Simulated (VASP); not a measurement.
A convergence study with VASP on MgSe (space group P6_3mc): one setting is varied, all else stays as given below, so the limit is that of these other settings.

```yaml
crystal:
  lattice:
    - [4.22147, 0.00000, 0.00000]
    - [-2.11074, 3.65590, 0.00000]
    - [0.00000, 0.00000, 6.81672]
  atoms:
    - { symbol: Mg, position: [0.66667, 0.33333, 0.49831] }
    - { symbol: Mg, position: [0.33333, 0.66667, 0.99831] }
    - { symbol: Se, position: [0.66667, 0.33333, 0.87669] }
    - { symbol: Se, position: [0.33333, 0.66667, 0.37669] }
```

Calculation: PBE GGA, VASP's PBE PAW potentials (set 64) (plane waves; VASP). The tightest run used: 550 eV cut-off, 15×15×9 Γ-centred mesh, Gaussian smearing of 0.050 eV, potentials Mg Se.

```tsv
setting	E (eV/atom)	pressure (GPa)	largest force (eV/Å)	irreducible k-points
1×1×1 mesh	-1.6341	12.52	0.052	1
2×2×1 mesh	-3.5916	2.06	0.031	2
3×3×2 mesh	-3.7338	1.32	0.017	6
4×4×2 mesh	-3.7576	1.12	0.011	8
```

Task: These are the cheaper rows. Estimate the results at 15×15×9 mesh, and how far the last row shown lies from them.

Result: 
| quantity | tightest run | last row shown is off by |
|---|---|---|
| E (eV/atom) | -3.7631 | 0.0055 |
| pressure (GPa) | 1.07 | 0.04 |
| largest force (eV/Å) | 0.010 | 0.001 |

Left out are rungs that failed or repeat a setting and relaxations that didn't move; long series are thinned to 24 rows.

The structure comes from a computed database's MgSe entry (P6_3mc); how it stands against other phases isn't given here. The cell was not relaxed at this level, forces remain on its atoms.
